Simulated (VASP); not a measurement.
All values below come from RPBE GGA, VASP's PBE PAW potentials (set 64) (plane waves; VASP).

VASP input:

**KPOINTS**
```
Automatic mesh
0
G
  1 1 1
```

File POSCAR:
```
H atom
1
   12.0000000000     0.0000000000     0.0000000000
    0.0000000000    12.5000000000     0.0000000000
    0.0000000000     0.0000000000    13.0000000000
H
1
Direct
  0.0000000000   0.0000000000   0.0000000000
```

**INCAR**
```
SYSTEM = H atom
PREC = Normal; ENCUT = 520; LREAL = .FALSE.
LASPH = .TRUE.; ISYM = 0
EDIFF = 1E-6; NELM = 200; ALGO = All
ISMEAR = 0; SIGMA = 0.01
GGA = RP
ISPIN = 2; MAGMOM = 1; NUPDOWN = 1
LWAVE = .FALSE.; LCHARG = .FALSE.; LORBIT = 10
```

POTCAR, in this order: H (PBE.64 set). Program: vasp_gam. Read from the step before: WAVECAR.

The run wrote:

File OSZICAR:
```
       N       E                     dE             d eps       ncg     rms           ort
SDA:   1    -0.120552074714E+01   -0.12055E+01    0.00000E+00     5   0.234E-02   0.000E+00
CGA:   2    -0.120630965043E+01   -0.78890E-03   -0.78926E-03     5   0.892E-04  -0.236E-05
CGA:   3    -0.120633628779E+01   -0.26637E-04   -0.26640E-04     5   0.518E-05  -0.359E-07
CGA:   4    -0.120633788496E+01   -0.15972E-05   -0.15976E-05     5   0.334E-06  -0.497E-08
CGA:   5    -0.120633800053E+01   -0.11557E-06   -0.11571E-06     5   0.236E-07  -0.117E-08
   1 F= -.12063380E+01 E0= -.12063380E+01  d E =-.128446E-13  mag=     1.0000
```

OUTCAR:
```
------------------------ aborting loop because EDIFF is reached ----------------------------------------
  FORCE on cell =-STRESS in cart. coord.  units (eV):
  Direction    XX          YY          ZZ          XY          YZ          ZX
  --------------------------------------------------------------------------------------
  Total       -0.0098810     -0.0097042     -0.0097344      0.0000000     -0.0000000      0.0000000
  in kB       -0.0081185     -0.0079733     -0.0079981      0.0000000     -0.0000000      0.0000000
  external PRESSURE =      -0.0080300 kB  Pullay stress =       0.0000000 kB
  volume of cell :     1950.00
      direct lattice vectors                 reciprocal lattice vectors
    12.000000000  0.000000000  0.000000000     0.083333333  0.000000000  0.000000000
     0.000000000 12.500000000  0.000000000     0.000000000  0.080000000  0.000000000
     0.000000000  0.000000000 13.000000000     0.000000000  0.000000000  0.076923077
 POSITION                                       TOTAL-FORCE (eV/Angst)
 -----------------------------------------------------------------------------------
      0.00000      0.00000      0.00000         0.000000      0.000000     -0.000000
 -----------------------------------------------------------------------------------
    total drift:                                0.000000      0.000000     -0.000000
  FREE ENERGIE OF THE ION-ELECTRON SYSTEM (eV)
  ---------------------------------------------------
  free  energy   TOTEN  =        -1.2063380005 eV

  energy  without entropy=       -1.2063380005  energy(sigma->0) =       -1.20633800

 total charge

# of ion       s       p       d       tot
------------------------------------------
    1        0.383   0.000   0.000   0.383

 magnetization (x)

# of ion       s       p       d       tot
------------------------------------------
    1        0.383   0.000   0.000   0.383
```
(Selected blocks of OUTCAR.)

The one electron fills the 1s level, so the atom is in its ground state, a spin doublet.

The cell is a free atom in a box.
